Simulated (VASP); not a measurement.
Wanted: the native input for a VASP 6.6.1 run.

* Task: relaxation of shape and atoms at fixed volume
* Functional: PBE
* Potentials or basis: VASP PAW PBE potentials, release 64 (Si)
* Cutoff: 600 eV
* k mesh: 17 × 17 × 9
* Occupations: fermi-dirac, width 0.08 eV
* Spin: no spin polarisation
* Dipole correction: no
* Further INCAR settings: ALGO = Normal; EDIFF = 1e-06; IBRION = 2; EDIFFG = -0.005; NSW = 50; ISIF = 4

The structure of Si lies in POSCAR:

```
Si
1.0
    2.6007455893      0.0000000000      0.0000000000
   -1.3003727947      2.2523117491      0.0000000000
    0.0000000000      0.0000000000      4.3114006446
Si
2
Direct
    0.3333333333      0.6666666667      0.2500000000
    0.6666666667      0.3333333333      0.7500000000
```

These files were run (other wordings do the same):

INCAR

```
ALGO = Normal
EDIFF = 1E-6
EDIFFG = -0.005
ENCUT = 600
GGA = PE
IBRION = 2
ISIF = 4
ISMEAR = -1
LASPH = True
LCHARG = False
LREAL = False
LWAVE = False
NELM = 60
NSW = 50
PREC = Accurate
SIGMA = 0.08
```

KPOINTS

```
k-points
0
Gamma
  17 17 9
```

Potentials or basis: VASP PAW PBE potentials, release 64 (Si).

The run is started by

```console
$ cat potpaw_PBE.64/Si/POTCAR > POTCAR
$ mpirun -np 1 vasp_std > vasp.out
```

It gave:

```yaml
Energy_gained_by_relaxing: 0.1 meV/atom
Ionic_steps: 3
Pressure_after_relaxing: 14.7 GPa
Band_gap_on_the_k_mesh: zero (band 4 reaches 21.54 eV, above the bottom of band 5 at 8.38 eV)
```

It took 110 s on 1 thread of AMD EPYC 7R13 Processor (Zen 3), on a shared host, peak memory 0.14 GiB.
